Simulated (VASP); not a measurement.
Level of theory: PBEsol GGA, VASP's PBE PAW potentials (set 64) (plane waves; VASP).

A VASP calculation is set up with these files.

File POSCAR:
```
Ge
1
    0.0000000000     2.8319471054     2.8319471054
    2.8319471054     0.0000000000     2.8319471054
    2.8319471054     2.8319471054    -0.0000000000
Ge
2
Direct
  0.0000000000   0.0000000000   0.0000000000
  0.2500000000   0.2500000000   0.2500000000
```

### KPOINTS
```
kpoints
0
gamma
10 10 10
```

INCAR:
```
SYSTEM = Ge
PREC = Accurate
ENCUT = 480
EDIFF = 1E-7
NELM = 100
ALGO = Normal
LREAL = .FALSE.
LASPH = .TRUE.
ISMEAR = 1
SIGMA = 0.1
GGA = PS
LMAXMIX = 4
LWAVE = .FALSE.
LCHARG = .FALSE.
ISIF = 3
IBRION = 2
NSW = 40
EDIFFG = -0.01
PSTRESS = 300
```

POTCAR, in this order: Ge_d (PBE.64 set). Program: vasp_std.

Output of the run:

OSZICAR:
```
       N       E                     dE             d eps       ncg     rms          rms(c)
DAV:   1     0.156529839671E+03    0.15653E+03   -0.14818E+04  1758   0.409E+03
DAV:   2     0.982317214010E+01   -0.14671E+03   -0.14408E+03  1708   0.507E+02
DAV:   3    -0.941583896919E+01   -0.19239E+02   -0.19073E+02  1826   0.142E+02
DAV:   4    -0.100117967135E+02   -0.59596E+00   -0.59465E+00  1950   0.289E+01
DAV:   5    -0.100214901555E+02   -0.96934E-02   -0.96916E-02  1876   0.380E+00    0.325E+00
DAV:   6    -0.992114864932E+01    0.10034E+00   -0.39049E-02  2032   0.267E+00    0.187E+00
DAV:   7    -0.986925196491E+01    0.51897E-01   -0.74281E-02  1744   0.285E+00    0.161E-01
DAV:   8    -0.987033014341E+01   -0.10782E-02   -0.82123E-03  1878   0.148E+00    0.487E-02
DAV:   9    -0.987042217435E+01   -0.92031E-04   -0.33021E-04  2008   0.326E-01    0.148E-02
DAV:  10    -0.987043498019E+01   -0.12806E-04   -0.26086E-05  1908   0.602E-02    0.557E-03
DAV:  11    -0.987043645252E+01   -0.14723E-05   -0.23966E-06  2062   0.145E-02    0.138E-03
DAV:  12    -0.987043626302E+01    0.18949E-06   -0.56851E-07  2002   0.152E-02    0.294E-04
DAV:  13    -0.987043621511E+01    0.47913E-07   -0.11449E-08   940   0.151E-03
   1 F= -.13650100E+01 E0= -.13650193E+01  d E =-.136501E+01
       N       E                     dE             d eps       ncg     rms          rms(c)
DAV:   1    -0.198851822874E+03   -0.18898E+03   -0.13236E+03  2374   0.392E+02    0.117E+02
DAV:   2    -0.337087578905E+02    0.16514E+03   -0.10826E+03  1704   0.156E+03    0.287E+01
DAV:   3    -0.102901786608E+02    0.23419E+02   -0.10558E+02  2236   0.152E+02    0.203E+01
DAV:   4    -0.227123452201E+01    0.80189E+01   -0.15872E+01  2274   0.813E+01    0.414E+00
DAV:   5    -0.146392451652E+01    0.80731E+00   -0.23944E+00  2134   0.453E+01    0.309E+00
DAV:   6    -0.149694330166E+01   -0.33019E-01   -0.10505E+00  2396   0.294E+01    0.121E+00
DAV:   7    -0.142463099346E+01    0.72312E-01   -0.24010E-01  2154   0.139E+01    0.323E-01
DAV:   8    -0.142224541685E+01    0.23856E-02   -0.16361E-02  2470   0.296E+00    0.380E-02
DAV:   9    -0.142228681585E+01   -0.41399E-04   -0.98407E-04  2112   0.357E-01    0.321E-02
DAV:  10    -0.142227977788E+01    0.70380E-05   -0.52281E-05  2474   0.188E-01    0.125E-02
DAV:  11    -0.142227993513E+01   -0.15725E-06   -0.54431E-06  2002   0.256E-02    0.167E-03
DAV:  12    -0.142227997054E+01   -0.35412E-07   -0.10910E-07  1136   0.647E-03
   2 F= 0.28685993E+01 E0= 0.28687137E+01  d E =0.423361E+01
       N       E                     dE             d eps       ncg     rms          rms(c)
DAV:   1    -0.643494243577E+02   -0.62927E+02   -0.16113E+03  1816   0.189E+03    0.410E+01
DAV:   2    -0.296160015524E+02    0.34733E+02   -0.82296E+01  2182   0.143E+02    0.243E+01
DAV:   3    -0.114236539542E+02    0.18192E+02   -0.70366E+01  2240   0.134E+02    0.722E+00
DAV:   4    -0.962112336493E+01    0.18025E+01   -0.66323E+00  2196   0.636E+01    0.431E+00
DAV:   5    -0.953889583266E+01    0.82228E-01   -0.19874E-01  1952   0.581E+00    0.370E+00
DAV:   6    -0.932257933082E+01    0.21632E+00   -0.94040E-01  1832   0.245E+01    0.323E-01
DAV:   7    -0.932209246232E+01    0.48687E-03   -0.13245E-02  2168   0.210E+00    0.217E-01
DAV:   8    -0.932083377876E+01    0.12587E-02   -0.24909E-03  2180   0.111E+00    0.221E-02
DAV:   9    -0.932081766150E+01    0.16117E-04   -0.12428E-04  1882   0.139E-01    0.174E-02
DAV:  10    -0.932081927289E+01   -0.16114E-05   -0.72501E-06  2276   0.369E-02    0.287E-03
DAV:  11    -0.932081916396E+01    0.10893E-06   -0.30312E-07  1382   0.856E-03    0.155E-03
DAV:  12    -0.932081934568E+01   -0.18173E-06   -0.42764E-07  1310   0.154E-02    0.178E-03
DAV:  13    -0.932081934571E+01   -0.24556E-10   -0.29109E-08   874   0.272E-03
   3 F= -.24369893E+01 E0= -.24369825E+01  d E =-.107198E+01
       N       E                     dE             d eps       ncg     rms          rms(c)
DAV:   1    -0.932096456139E+01   -0.14522E-03   -0.15068E+00  2246   0.276E+01    0.203E+00
DAV:   2    -0.923569253150E+01    0.85272E-01   -0.11736E-01  2182   0.842E+00    0.990E-01
DAV:   3    -0.920910688314E+01    0.26586E-01   -0.40172E-02  2262   0.420E+00    0.259E-01
DAV:   4    -0.920718129198E+01    0.19256E-02   -0.51558E-03  2164   0.159E+00    0.531E-02
DAV:   5    -0.920711487052E+01    0.66421E-04   -0.42315E-04  1960   0.463E-01    0.400E-02
DAV:   6    -0.920711509602E+01   -0.22550E-06   -0.27117E-05  2146   0.109E-01    0.191E-03
DAV:   7    -0.920711538366E+01   -0.28764E-06   -0.14706E-06  2438   0.173E-02    0.616E-04
DAV:   8    -0.920711540714E+01   -0.23475E-07   -0.42263E-08  1010   0.413E-03
   4 F= -.24538563E+01 E0= -.24538212E+01  d E =-.108885E+01
       N       E                     dE             d eps       ncg     rms          rms(c)
DAV:   1    -0.917391167420E+01    0.33204E-01   -0.56891E-01  2246   0.173E+01    0.124E+00
DAV:   2    -0.914193693567E+01    0.31975E-01   -0.43567E-02  2186   0.513E+00    0.607E-01
DAV:   3    -0.913192865296E+01    0.10008E-01   -0.15317E-02  2262   0.260E+00    0.157E-01
DAV:   4    -0.913121932144E+01    0.70933E-03   -0.20071E-03  2164   0.100E+00    0.316E-02
DAV:   5    -0.913119261846E+01    0.26703E-04   -0.17815E-04  1958   0.306E-01    0.251E-02
DAV:   6    -0.913119301304E+01   -0.39458E-06   -0.11916E-05  2152   0.738E-02    0.137E-03
DAV:   7    -0.913119317941E+01   -0.16638E-06   -0.61389E-07  1812   0.114E-02    0.377E-04
DAV:   8    -0.913119319564E+01   -0.16229E-07   -0.31925E-08   978   0.330E-03
   5 F= -.24567486E+01 E0= -.24566978E+01  d E =-.109174E+01
```

File OUTCAR:
```
------------------------ aborting loop because EDIFF is reached ----------------------------------------
  FORCE on cell =-STRESS in cart. coord.  units (eV):
  Direction    XX          YY          ZZ          XY          YZ          ZX
  --------------------------------------------------------------------------------------
  Total        6.6776442      6.6776442      6.6776442      0.0000000      0.0000000      0.0000000
  in kB      300.1438173    300.1438173    300.1438173      0.0000000      0.0000000      0.0000000
  external PRESSURE =       0.1438173 kB  Pullay stress =     300.0000000 kB
  volume of cell :       35.65
      direct lattice vectors                 reciprocal lattice vectors
     0.000000000  2.612110153  2.612110153    -0.191416124  0.191416124  0.191416124
     2.612110153  0.000000000  2.612110153     0.191416124 -0.191416124  0.191416124
     2.612110153  2.612110153  0.000000000     0.191416124  0.191416124 -0.191416124
 POSITION                                       TOTAL-FORCE (eV/Angst)
 -----------------------------------------------------------------------------------
      0.00000      0.00000      0.00000         0.000000      0.000000      0.000000
      1.30606      1.30606      1.30606        -0.000000     -0.000000     -0.000000
 -----------------------------------------------------------------------------------
    total drift:                                0.000000     -0.000000      0.000000
  FREE ENERGIE OF THE ION-ELECTRON SYSTEM (eV)
  ---------------------------------------------------
  free  energy   TOTEN  =        -9.1311931956 eV

  energy  without entropy=       -9.1310405736  energy(sigma->0) =       -9.13114232
  enthalpy is  TOTEN    =        -2.4567486380 eV   P V=        6.6744445576

 reached required accuracy - stopping structural energy minimisation
```
(Selected blocks of OUTCAR.)

### CONTCAR
```
Ge
   1.00000000000000
     0.0000000000000000    2.6121101533299935    2.6121101533299935
     2.6121101533299935    0.0000000000000000    2.6121101533299935
     2.6121101533299935    2.6121101533299935    0.0000000000000000
  Ge
     2
Direct
     0.0000000000000000    0.0000000000000000    0.0000000000000000
     0.2500000000000000    0.2500000000000000    0.2500000000000000
```

**OUTCAR**
```
 val. band max:        7.5233649467   @ k =   0.0000   0.0000   0.0000

 cond. band min:       7.5866586466   @ k =   0.4000   0.4000   0.0000


 Fermi energy:         7.5435182860

 k-point     1 :       0.0000    0.0000    0.0000
  band No.  band energies     occupation
      1     -17.7715      2.00000
      2     -17.7715      2.00000
      3     -17.7715      2.00000
      4     -17.7124      2.00000
      5     -17.7124      2.00000
      6     -17.3287      2.00000
      7     -17.3287      2.00000
      8     -17.3287      2.00000
      9     -17.2791      2.00000
     10     -17.2791      2.00000
     11      -7.3739      2.00000
     12       7.5234      1.33358
     13       7.5234      1.33354
     14       7.5234      1.33354
     15       9.8729      0.00000
     16      10.0992      0.00000
     17      10.0992      0.00000
     18      10.0992      0.00000

 k-point     2 :       0.1000    0.0000    0.0000
  band No.  band energies     occupation
      1     -17.7830      2.00000
      2     -17.7830      2.00000
      3     -17.7687      2.00000
      4     -17.6963      2.00000
      5     -17.6963      2.00000
      6     -17.3391      2.00000
      7     -17.3391      2.00000
      8     -17.3324      2.00000
      9     -17.2709      2.00000
     10     -17.2709      2.00000
     11      -7.2211      2.00000
     12       5.8069      2.00000
     13       7.1957      2.00001
     14       7.1957      2.00001
     15       9.7361      0.00000
     16      10.5192      0.00000
     17      10.5192      0.00000
     18      11.5522      0.00000

 k-point     3 :       0.2000    0.0000    0.0000
  band No.  band energies     occupation
      1     -17.7993      2.00000
      2     -17.7993      2.00000
      3     -17.7616      2.00000
      4     -17.6691      2.00000
      5     -17.6691      2.00000
      6     -17.3565      2.00000
      7     -17.3565      2.00000
      8     -17.3422      2.00000
      9     -17.2581      2.00000
...
```

Energy and stress use the plane-wave basis of the starting cell.

The compound is Ge in the diamond structure. This run relaxes it under an external pressure of 30 GPa, where the diamond structure is hypothetical: real germanium has by then turned into a denser, metallic phase. Symmetry was kept, so distortions that lower it aren't found.
